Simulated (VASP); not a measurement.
VASP runs on WC (wc) share one base input (PBE GGA, plane waves, VASP's PBE PAW potentials (set 64)) and change the settings named in each case.

### POSCAR
```
WC
1
    1.4732680000    -2.5247090000     0.0000000000
    1.4732680000     2.5247090000     0.0000000000
    0.0000000000     0.0000000000     2.7993500000
W C
1 1
Direct
  0.0000000000   0.0000000000   0.0000000000
  0.3501850000   0.6835190000   0.5000000000
```

KPOINTS:
```
Automatic mesh
0
Gamma
13 13 12
0 0 0
```

### INCAR
```
GGA = PE
ALGO = Normal   ! blocked Davidson
SYSTEM = WC
SIGMA = 0.1   ! width (eV)
EDIFF = 1E-6   ! SCF stop (eV)
LASPH = .True.
ENCUT = 520   ! plane-wave cut-off (eV)
PREC = Accurate
NELM = 100   ! most electronic steps
LCHARG = .False.
LWAVE = .False.
ISMEAR = 1
LREAL = .False.
LMAXMIX = 6   ! l cut-off of mixed one-centre charges
ISIF = 2
```

POTCAR, in this order: W_sv C (PBE.64 set). Program: vasp_std.

| change | E(σ→0) (eV/atom) | pressure (GPa) | largest force (eV/Å) | −TS (eV) |
|---|---|---|---|---|
| base run | -11.2051 | 6.68 | 0.776 | 0.0002 |
| LDAU = .TRUE., LDAUJ = 0 0, LDAUL = 2 -1, LDAUTYPE = 2, LDAUU = 1.0 0 | -10.6406 | 8.79 | 0.777 | 0.0001 |
| LDAU = .TRUE., LDAUJ = 0 0, LDAUL = 2 -1, LDAUTYPE = 2, LDAUU = 2.0 0 | -10.0782 | 10.99 | 0.782 | 0.0000 |
| LDAU = .TRUE., LDAUJ = 0 0, LDAUL = 2 -1, LDAUTYPE = 2, LDAUU = 3.0 0 | -9.5182 | … | … | -0.0001 |
| LDAU = .TRUE., LDAUJ = 0 0, LDAUL = 2 -1, LDAUTYPE = 2, LDAUU = 4.0 0 | -8.9607 | 15.65 | 0.796 | 0.0000 |
| LDAU = .TRUE., LDAUJ = 0 0, LDAUL = 2 -1, LDAUTYPE = 2, LDAUU = 5.0 0 | -8.4058 | 18.10 | 0.803 | 0.0002 |
| LDAU = .TRUE., LDAUJ = 0 0, LDAUL = 2 -1, LDAUTYPE = 2, LDAUU = 6.0 0 | -7.8536 | … | … | 0.0002 |
| LDAU = .TRUE., LDAUJ = 0 0, LDAUL = 2 -1, LDAUTYPE = 2, LDAUU = 8.0 0 | -6.7575 | 25.83 | 0.809 | 0.0001 |
| LDAU = .TRUE., LDAUJ = 0 0, LDAUL = 2 -1, LDAUTYPE = 2, LDAUU = 5.0 0, LMAXMIX = 2 | -8.4058 | 18.09 | 0.803 | 0.0002 |

Task: Fill in the missing entries.

Result: 
- LDAU = .TRUE., LDAUJ = 0 0, LDAUL = 2 -1, LDAUTYPE = 2, LDAUU = 3.0 0, pressure (GPa): 13.28
- LDAU = .TRUE., LDAUJ = 0 0, LDAUL = 2 -1, LDAUTYPE = 2, LDAUU = 3.0 0, largest force (eV/Å): 0.789
- LDAU = .TRUE., LDAUJ = 0 0, LDAUL = 2 -1, LDAUTYPE = 2, LDAUU = 6.0 0, pressure (GPa): 20.61
- LDAU = .TRUE., LDAUJ = 0 0, LDAUL = 2 -1, LDAUTYPE = 2, LDAUU = 6.0 0, largest force (eV/Å): 0.808

Energies of different potentials or functionals have different zeros. Unless said otherwise, spin-orbit coupling is left out, though it shifts the bands of the heavy elements here.

Left out are runs that ran out of time, are held back, or changed the cell or the kind of run, fixed moments of cells without a moment, rows past the twelfth, gaps on odd meshes, pressures of charged cells and columns that move by less than the noise.

The compound is WC in the wc structure. The cell was not relaxed at this level, it is distorted from the ideal structure.
